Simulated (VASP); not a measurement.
Method: PBE GGA, VASP's PBE PAW potentials (set 64) (plane waves; VASP 6.6.1).

VASP ran on this input.

File KPOINTS:
```
Automatic
0
Gamma
 1 1 1
0 0 0
```

File POSCAR:
```
C31Si32
1
    8.7583314355     0.0000000000     0.0000000000
    0.0000000000     8.7583314355    -0.0000000000
   -0.0000000000    -0.0000000000     8.7583314355
Si C
32 31
Direct
  0.5000000000   0.0000000000   0.0000000000
  0.7500000000   0.2500000000   0.0000000000
  0.7500000000   0.0000000000   0.2500000000
  0.0000000000   0.0000000000   0.0000000000
  0.2500000000   0.2500000000   0.0000000000
  0.5000000000   0.5000000000   0.0000000000
  0.7500000000   0.7500000000   0.0000000000
  0.2500000000   0.0000000000   0.2500000000
  0.5023210000   0.2556390000   0.2515680000
  0.7444760000   0.4958670000   0.2516670000
  0.5000000000   0.0000000000   0.5000000000
  0.7556730000   0.2454140000   0.5034030000
  0.7500000000   0.0000000000   0.7500000000
  0.0000000000   0.5000000000   0.0000000000
  0.2500000000   0.7500000000   0.0000000000
  0.0000000000   0.2500000000   0.2500000000
  0.2500000000   0.5000000000   0.2500000000
  0.5000000000   0.7500000000   0.2500000000
  0.0000000000   0.0000000000   0.5000000000
  0.2500000000   0.2500000000   0.5000000000
  0.5040660000   0.4943880000   0.4956950000
  0.7500000000   0.7500000000   0.5000000000
  0.2500000000   0.0000000000   0.7500000000
  0.5000000000   0.2500000000   0.7500000000
  0.7500000000   0.5000000000   0.7500000000
  0.0000000000   0.7500000000   0.2500000000
  0.0000000000   0.5000000000   0.5000000000
  0.2500000000   0.7500000000   0.5000000000
  0.0000000000   0.2500000000   0.7500000000
  0.2500000000   0.5000000000   0.7500000000
  0.5000000000   0.7500000000   0.7500000000
  0.0000000000   0.7500000000   0.7500000000
  0.6205560000   0.1262700000   0.1226650000
  0.8799640000   0.3789240000   0.1284400000
  0.8802160000   0.1281620000   0.3760380000
  0.1250000000   0.1250000000   0.1250000000
  0.3781330000   0.3755590000   0.1210810000
  0.6274840000   0.6194480000   0.1251510000
  0.8750000000   0.8750000000   0.1250000000
  0.3789040000   0.1262100000   0.3744880000
  0.8693200000   0.6200950000   0.3757830000
  0.6277110000   0.1307020000   0.6195450000
  0.8701240000   0.3725020000   0.6202490000
  0.8750000000   0.1250000000   0.8750000000
  0.1250000000   0.6250000000   0.1250000000
  0.3750000000   0.8750000000   0.1250000000
  0.1250000000   0.3750000000   0.3750000000
  0.3745340000   0.6255020000   0.3758780000
  0.6250000000   0.8750000000   0.3750000000
  0.1250000000   0.1250000000   0.6250000000
  0.3695250000   0.3705440000   0.6220800000
  0.6226020000   0.6254570000   0.6205750000
  0.8750000000   0.8750000000   0.6250000000
  0.3750000000   0.1250000000   0.8750000000
  0.6250000000   0.3750000000   0.8750000000
  0.8750000000   0.6250000000   0.8750000000
  0.1250000000   0.8750000000   0.3750000000
  0.1250000000   0.6250000000   0.6250000000
  0.3750000000   0.8750000000   0.6250000000
  0.1250000000   0.3750000000   0.8750000000
  0.3750000000   0.6250000000   0.8750000000
  0.6250000000   0.8750000000   0.8750000000
  0.1250000000   0.8750000000   0.8750000000
```

**INCAR**
```
SYSTEM = C31Si32
PREC = Normal
ENCUT = 400
EDIFF = 1E-5
NELM = 100
ALGO = Fast
LREAL = Auto
LASPH = .TRUE.
ISMEAR = 0
SIGMA = 0.05
GGA = PE
LWAVE = .TRUE.
LCHARG = .FALSE.
NELMIN = 4
ISYM = 0
NELECT = 253.0
ISPIN = 2
NUPDOWN = 1
MAGMOM = 63*0.0159
LORBIT = 10
IBRION = 2
ISIF = 2
NSW = 60
EDIFFG = -0.03
```

POTCAR, in this order: Si C (PBE.64 set). Program: vasp_gam.

The run wrote:

File OSZICAR:
```
...
       N       E                     dE             d eps       ncg     rms          rms(c)
DAV:   1    -0.456485320807E+03   -0.15291E+00   -0.89256E+00   664   0.779E+00    0.875E-01
RMM:   2    -0.456498322454E+03   -0.13002E-01   -0.24591E-01   636   0.124E+00    0.418E-01
RMM:   3    -0.456498043097E+03    0.27936E-03   -0.42466E-02   641   0.496E-01    0.211E-01
RMM:   4    -0.456498399834E+03   -0.35674E-03   -0.88402E-03   646   0.211E-01    0.901E-02
RMM:   5    -0.456498524623E+03   -0.12479E-03   -0.15904E-03   680   0.924E-02    0.437E-02
RMM:   6    -0.456498556892E+03   -0.32269E-04   -0.32558E-04   659   0.415E-02    0.210E-02
RMM:   7    -0.456498561891E+03   -0.49986E-05   -0.58739E-05   542   0.187E-02
   4 F= -.45649856E+03 E0= -.45649683E+03  d E =-.166147E+00  mag=     1.0000
       N       E                     dE             d eps       ncg     rms          rms(c)
DAV:   1    -0.456507882607E+03   -0.93257E-02   -0.95595E-01   728   0.255E+00    0.284E-01
RMM:   2    -0.456509378142E+03   -0.14955E-02   -0.26451E-02   636   0.404E-01    0.136E-01
RMM:   3    -0.456509381467E+03   -0.33251E-05   -0.46234E-03   644   0.162E-01    0.736E-02
RMM:   4    -0.456509413325E+03   -0.31858E-04   -0.92002E-04   651   0.687E-02    0.322E-02
RMM:   5    -0.456509428894E+03   -0.15569E-04   -0.17120E-04   673   0.302E-02    0.157E-02
RMM:   6    -0.456509432421E+03   -0.35278E-05   -0.32686E-05   448   0.136E-02
   5 F= -.45650943E+03 E0= -.45650804E+03  d E =-.177017E+00  mag=     1.0000
       N       E                     dE             d eps       ncg     rms          rms(c)
DAV:   1    -0.456559016417E+03   -0.49588E-01   -0.65310E+00   650   0.663E+00    0.747E-01
RMM:   2    -0.456566470245E+03   -0.74538E-02   -0.16836E-01   636   0.101E+00    0.341E-01
RMM:   3    -0.456566201672E+03    0.26857E-03   -0.28584E-02   639   0.406E-01    0.177E-01
RMM:   4    -0.456566424582E+03   -0.22291E-03   -0.56407E-03   653   0.168E-01    0.798E-02
RMM:   5    -0.456566480320E+03   -0.55738E-04   -0.85170E-04   653   0.729E-02    0.350E-02
RMM:   6    -0.456566504960E+03   -0.24639E-04   -0.22359E-04   674   0.340E-02    0.159E-02
RMM:   7    -0.456566507956E+03   -0.29966E-05   -0.43385E-05   476   0.153E-02
   6 F= -.45656651E+03 E0= -.45656589E+03  d E =-.570755E-01  mag=     1.0000
       N       E                     dE             d eps       ncg     rms          rms(c)
DAV:   1    -0.456566515926E+03   -0.10967E-04   -0.10122E-03   720   0.828E-02    0.957E-03
RMM:   2    -0.456566516032E+03   -0.10562E-06   -0.23473E-05   411   0.118E-02    0.442E-03
RMM:   3    -0.456566515753E+03    0.27854E-06   -0.36928E-06   381   0.455E-03    0.243E-03
RMM:   4    -0.456566515630E+03    0.12373E-06   -0.27758E-07   163   0.181E-03
   7 F= -.45656652E+03 E0= -.45656589E+03  d E =-.570832E-01  mag=     1.0000
       N       E                     dE             d eps       ncg     rms          rms(c)
DAV:   1    -0.456577621845E+03   -0.11106E-01   -0.19987E+00   650   0.375E+00    0.401E-01
RMM:   2    -0.456579274919E+03   -0.16531E-02   -0.41981E-02   636   0.513E-01    0.177E-01
RMM:   3    -0.456579008694E+03    0.26623E-03   -0.76478E-03   639   0.205E-01    0.868E-02
RMM:   4    -0.456579054802E+03   -0.46108E-04   -0.16215E-03   649   0.873E-02    0.397E-02
RMM:   5    -0.456579072062E+03   -0.17260E-04   -0.26301E-04   666   0.378E-02    0.199E-02
RMM:   6    -0.456579077540E+03   -0.54778E-05   -0.55055E-05   532   0.173E-02
   8 F= -.45657908E+03 E0= -.45657842E+03  d E =-.125619E-01  mag=     1.0000
       N       E                     dE             d eps       ncg     rms          rms(c)
DAV:   1    -0.456579145611E+03   -0.73549E-04   -0.10253E-02   728   0.269E-01    0.292E-02
RMM:   2    -0.456579151510E+03   -0.58990E-05   -0.20446E-04   636   0.358E-02    0.129E-02
RMM:   3    -0.456579149070E+03    0.24398E-05   -0.37024E-05   463   0.142E-02    0.601E-03
RMM:   4    -0.456579148982E+03    0.88676E-07   -0.60016E-06   379   0.569E-03
   9 F= -.45657915E+03 E0= -.45657850E+03  d E =-.126334E-01  mag=     1.0000
       N       E                     dE             d eps       ncg     rms          rms(c)
DAV:   1    -0.456581906196E+03   -0.27571E-02   -0.41842E-01   666   0.172E+00    0.177E-01
RMM:   2    -0.456582177755E+03   -0.27156E-03   -0.84846E-03   636   0.230E-01    0.784E-02
RMM:   3    -0.456582127393E+03    0.50362E-04   -0.15437E-03   640   0.907E-02    0.395E-02
RMM:   4    -0.456582132353E+03   -0.49601E-05   -0.33799E-04   653   0.389E-02    0.172E-02
RMM:   5    -0.456582136235E+03   -0.38817E-05   -0.56623E-05   522   0.169E-02
  10 F= -.45658214E+03 E0= -.45658148E+03  d E =-.298725E-02  mag=     1.0000
       N       E                     dE             d eps       ncg     rms          rms(c)
DAV:   1    -0.456582138847E+03   -0.64934E-05   -0.17967E-04   696   0.354E-02    0.570E-03
RMM:   2    -0.456582139262E+03   -0.41485E-06   -0.71107E-06   374   0.668E-03    0.333E-03
RMM:   3    -0.456582139375E+03   -0.11364E-06   -0.11947E-06   308   0.277E-03    0.216E-03
RMM:   4    -0.456582139384E+03   -0.88403E-08   -0.15967E-07   167   0.163E-03
  11 F= -.45658214E+03 E0= -.45658148E+03  d E =-.299040E-02  mag=     1.0000
       N       E                     dE             d eps       ncg     rms          rms(c)
DAV:   1    -0.456583269203E+03   -0.11298E-02   -0.14303E-01   664   0.101E+00    0.991E-02
RMM:   2    -0.456583361976E+03   -0.92773E-04   -0.25011E-03   636   0.126E-01    0.455E-02
RMM:   3    -0.456583347207E+03    0.14770E-04   -0.49371E-04   641   0.514E-02    0.223E-02
RMM:   4    -0.456583352605E+03   -0.53986E-05   -0.11164E-04   651   0.225E-02    0.104E-02
RMM:   5    -0.456583353937E+03   -0.13323E-05   -0.17090E-05   399   0.967E-03
  12 F= -.45658335E+03 E0= -.45658274E+03  d E =-.121455E-02  mag=     1.0000
       N       E                     dE             d eps       ncg     rms          rms(c)
DAV:   1    -0.456583408985E+03   -0.56380E-04   -0.10356E-02   728   0.272E-01    0.270E-02
RMM:   2    -0.456583416718E+03   -0.77327E-05   -0.19263E-04   636   0.349E-02    0.125E-02
RMM:   3    -0.456583416250E+03    0.46772E-06   -0.39678E-05   477   0.144E-02    0.644E-03
RMM:   4    -0.456583416603E+03   -0.35265E-06   -0.71494E-06   382   0.606E-03
  13 F= -.45658342E+03 E0= -.45658281E+03  d E =-.127722E-02  mag=     1.0000
       N       E                     dE             d eps       ncg     rms          rms(c)
DAV:   1    -0.456583997678E+03   -0.58143E-03   -0.75527E-02   664   0.734E-01    0.691E-02
RMM:   2    -0.456584033708E+03   -0.36030E-04   -0.12629E-03   636   0.882E-02    0.320E-02
RMM:   3    -0.456584031699E+03    0.20093E-05   -0.27896E-04   647   0.366E-02    0.169E-02
RMM:   4    -0.456584035118E+03   -0.34192E-05   -0.58587E-05   522   0.155E-02
  14 F= -.45658404E+03 E0= -.45658345E+03  d E =-.618515E-03  mag=     1.0000
       N       E                     dE             d eps       ncg     rms          rms(c)
DAV:   1    -0.456584077773E+03   -0.46074E-04   -0.98236E-03   720   0.264E-01    0.255E-02
RMM:   2    -0.456584083224E+03   -0.54513E-05   -0.17130E-04   636   0.324E-02    0.123E-02
RMM:   3    -0.456584083580E+03   -0.35584E-06   -0.39673E-05   477   0.136E-02    0.690E-03
RMM:   4    -0.456584083945E+03   -0.36498E-06   -0.64004E-06   382   0.561E-03
  15 F= -.45658408E+03 E0= -.45658350E+03  d E =-.667342E-03  mag=     1.0000
       N       E                     dE             d eps       ncg     rms          rms(c)
DAV:   1    -0.456584453099E+03   -0.36952E-03   -0.90174E-02   664   0.803E-01    0.715E-02
RMM:   2    -0.456584504520E+03   -0.51420E-04   -0.13919E-03   636   0.934E-02    0.340E-02
RMM:   3    -0.456584500401E+03    0.41191E-05   -0.30400E-04   648   0.384E-02    0.179E-02
RMM:   4    -0.456584504064E+03   -0.36635E-05   -0.68139E-05   543   0.167E-02
  16 F= -.45658450E+03 E0= -.45658391E+03  d E =-.420119E-03  mag=     1.0000
```

### OUTCAR
```
------------------------ aborting loop because EDIFF is reached ----------------------------------------
  FORCE on cell =-STRESS in cart. coord.  units (eV):
  Direction    XX          YY          ZZ          XY          YZ          ZX
  --------------------------------------------------------------------------------------
  Total        3.0880176      4.3490857      4.2763620     -0.0025396     -0.0682315      0.0323932
  in kB        7.3642110     10.3715681     10.1981388     -0.0060563     -0.1627164      0.0772503
  external PRESSURE =       9.3113060 kB  Pullay stress =       0.0000000 kB
  volume of cell :      671.84
      direct lattice vectors                 reciprocal lattice vectors
     8.758331436  0.000000000  0.000000000     0.114176999  0.000000000  0.000000000
     0.000000000  8.758331436  0.000000000     0.000000000  0.114176999  0.000000000
     0.000000000  0.000000000  8.758331436     0.000000000  0.000000000  0.114176999
  FREE ENERGIE OF THE ION-ELECTRON SYSTEM (eV)
  ---------------------------------------------------
  free  energy   TOTEN  =      -456.5845040640 eV

  energy  without entropy=     -456.5833111700  energy(sigma->0) =     -456.58390762

 total charge

# of ion       s       p       d       tot
------------------------------------------
    1        0.696   0.955   0.000   1.651
    2        0.695   0.965   0.000   1.660
    3        0.695   0.965   0.000   1.660
    4        0.694   0.964   0.000   1.657
    5        0.696   0.956   0.000   1.652
    6        0.695   0.965   0.000   1.660
    7        0.696   0.956   0.000   1.652
    8        0.696   0.956   0.000   1.652
    9        0.730   0.910   0.000   1.640
   10        0.730   0.910   0.000   1.640
   11        0.695   0.965   0.000   1.660
   12        0.730   0.910   0.000   1.640
   13        0.696   0.956   0.000   1.652
   14        0.696   0.956   0.000   1.652
   15        0.694   0.963   0.000   1.657
   16        0.695   0.966   0.000   1.661
   17        0.695   0.966   0.000   1.661
   18        0.695   0.965   0.000   1.660
   19        0.696   0.956   0.000   1.652
   20        0.695   0.966   0.000   1.661
   21        0.730   0.910   0.000   1.640
   22        0.695   0.965   0.000   1.660
   23        0.694   0.963   0.000   1.657
   24        0.695   0.965   0.000   1.660
   25        0.695   0.965   0.000   1.660
   26        0.696   0.956   0.000   1.652
   27        0.695   0.966   0.000   1.661
   28        0.696   0.956   0.000   1.652
   29        0.696   0.956   0.000   1.652
   30        0.696   0.956   0.000   1.652
   31        0.696   0.955   0.000   1.652
   32        0.694   0.963   0.000   1.657
   33        0.849   1.678   0.000   2.527
   34        0.844   1.694   0.000   2.538
   35        0.844   1.694   0.000   2.538
   36        0.844   1.701   0.000   2.544
   37        0.844   1.694   0.000   2.538
   38        0.849   1.678   0.000   2.527
   39        0.839   1.716   0.000   2.554
   40        0.844   1.694   0.000   2.538
   41        0.844   1.694   0.000   2.538
   42        0.849   1.678   0.000   2.527
   43        0.844   1.694   0.000   2.538
   44        0.839   1.716   0.000   2.554
   45        0.844   1.701   0.000   2.544
   46        0.839   1.716   0.000   2.554
   47        0.833   1.737   0.000   2.570
   48        0.844   1.694   0.000   2.538
   49        0.833   1.736   0.000   2.569
   50        0.844   1.701   0.000   2.545
   51        0.844   1.694   0.000   2.538
   52        0.849   1.678   0.000   2.527
   53        0.839   1.716   0.000   2.555
   54        0.839   1.715   0.000   2.554
   55        0.833   1.736   0.000   2.569
   56        0.839   1.715   0.000   2.554
   57        0.844   1.704   0.000   2.548
   58        0.844   1.701   0.000   2.545
   59        0.839   1.716   0.000   2.554
   60        0.844   1.704   0.000   2.548
   61        0.839   1.715   0.000   2.554
   62        0.844   1.703   0.000   2.547
   63        0.835   1.729   0.000   2.564
--------------------------------------------------
tot         48.490  83.388   0.000 131.879

 magnetization (x)

# of ion       s       p       d       tot
------------------------------------------
    1       -0.000   0.003   0.000   0.003
    2        0.000   0.004   0.000   0.004
    3        0.000   0.004   0.000   0.004
    4        0.000   0.003   0.000   0.003
    5        0.000   0.004   0.000   0.004
    6        0.000   0.004   0.000   0.004
    7       -0.000   0.003   0.000   0.003
    8        0.000   0.004   0.000   0.004
    9       -0.000   0.003   0.000   0.003
   10       -0.000   0.003   0.000   0.003
   11        0.000   0.004   0.000   0.004
   12       -0.000   0.003   0.000   0.003
   13       -0.000   0.003   0.000   0.003
   14        0.000   0.004   0.000   0.004
   15        0.000   0.003   0.000   0.003
   16        0.000   0.004   0.000   0.004
   17        0.000   0.004   0.000   0.004
   18        0.000   0.004   0.000   0.004
...
```
(Selected blocks of OUTCAR.)

CONTCAR:
```
C31Si32
   1.00000000000000
     8.7583314355000006    0.0000000000000000    0.0000000000000000
     0.0000000000000000    8.7583314355000006    0.0000000000000000
     0.0000000000000000    0.0000000000000000    8.7583314355000006
  Si              C
    32    31
Direct
     0.4980485815057548    0.9978282029803478    0.9976855895888924
     0.7501883228902424    0.2510935463525046    0.9969914050119294
     0.7501477635371342    0.9969918812129489    0.2510786882448187
     0.0004120666689368    0.9983219112804207    0.9982936674497345
     0.2492589318374177    0.2492957803069809    0.9980536066390295
     0.4999810624409519    0.4986261150616275    0.9969025277105266
     0.7521349966910704    0.7519499050386451    0.9976014387097722
     0.2492093978926740    0.9981916704473234    0.2491472680475966
     0.4924259314628134    0.2428216868286607    0.2426403155885691
     0.7576474779805765    0.5070691631175176    0.2425645544700102
     0.5000825212363705    0.9970241864391923    0.4984725550420131
     0.7579312549850976    0.2425154028426573    0.5071184217602891
     0.7522417978083522    0.9976443818632040    0.7518253350300247
     0.0008927646540737    0.5004217361848171    0.9979636960437012
     0.2497432885993077    0.7514277335911442    0.9982119838028293
     0.0019134748570613    0.2510304432069563    0.2509795209913110
     0.2482171527719113    0.4987674986223717    0.2508847516422433
     0.4999145647326746    0.7527861695947615    0.2510014963248818
     0.0010656878183037    0.9979912926464426    0.5004495988479162
     0.2482928596585240    0.2510081598020088    0.4986541341531003
     0.4922958048365352    0.5071323247991165    0.5069223984845427
     0.7501594864821240    0.7526139361125150    0.4984626505659507
     0.2498804512946878    0.9983420676349631    0.7512821022007777
     0.5000345262061708    0.2511909626742688    0.7525511039851637
     0.7501213167835112    0.4985078565757120    0.7525479440903824
     0.0009524065183698    0.7516547225887107    0.2490301307448719
     0.0018783501751836    0.4986597508316872    0.4986325390500135
     0.2491812923803801    0.7516508588492120    0.5003317992891751
     0.0010208680897244    0.2490976037112086    0.7516072083660804
     0.2491925962032819    0.5004182787259936    0.7514567842350941
     0.4979909216421480    0.7519701710340135    0.7517755734212426
     0.0004190277283415    0.7512558444605660    0.7512134059930787
     0.6266893033690613    0.1254572282244474    0.1253673313611516
     0.8745768795403822    0.3734894403895230    0.1256318765273671
     0.8746745934970896    0.1255930944569707    0.3734718056623865
     0.1249294530494570    0.1247558586966571    0.1246175775727902
     0.3755501479566509    0.3763063101028191    0.1255859916253513
     0.6234314658522685    0.6244440228150309    0.1252170314096865
     0.8751923770563697    0.8749208082684066    0.1247407831446071
     0.3756751603360493    0.1257719325138833    0.3761737196119118
     0.8745806405514375    0.6239637401829150    0.3760810463416954
     0.6235655974987413    0.1253265101002254    0.6243017322990898
     0.8746520749197393    0.3761203970659779    0.6239859823351606
     0.8752584118005394    0.1247782637859265    0.8748905181683643
     0.1251408205302891    0.6250436691747735    0.1245060990525147
     0.3748481990611695    0.8748885298159272    0.1247604629010670
     0.1251054957243297    0.3748673985301221    0.3747760916436426
     0.3755463807585919    0.6240878473616113    0.3733457961131023
     0.6250808177888146    0.8748022061592328    0.3747168865957391
     0.1253048126105810    0.1246785842744322    0.6249155403557065
     0.3756329686792821    0.3735467430914617    0.6238883092117666
     0.6266658598789240    0.6242774496526649    0.6241590277302076
     0.8753017798262457    0.8746537253581070    0.6246716767385803
     0.3749605221126549    0.1249688549208487    0.8747146060460852
     0.6251036255594785    0.3747914619594290    0.8748175335515854
     0.8752148485391572    0.6247583747482531    0.8746437393461090
     0.1250694004749714    0.8748507712756616    0.3746521970428958
     0.1249723668720776    0.6249485875441672    0.6248155615991625
     0.3749505603757580    0.8749605486608804    0.6245890577390100
     0.1250852945229564    0.3748010728412577    0.8747649642782656
     0.3748767623437606    0.6248229826842533    0.8747631262558804
     0.6250624041053595    0.8748539387809705    0.8747050223076132
     0.1250330264381050    0.8748514011446519    0.8747007099059306
```

At this cut-off the stress carries a Pulay error, which pulls relaxed volumes low. The cell is charged, with a uniform compensating background. The supercell is sampled at Γ alone, which is coarse: total energies, pressure and levels can be off, energies of defects by several tenths of an eV.

The cell is a supercell with a defect, built from SiC (zinc blende): vac_C, charge -1. The unpaired electron is not bound at the vacancy in this run: the Si atoms next to it carry no more moment (0.003 μB) than those far away, so the spin sits in a state spread over the whole cell. The energy and the relaxed structure, in which these neighbours move outward, belong to that state and not to a vacancy with the extra electron localised on it.
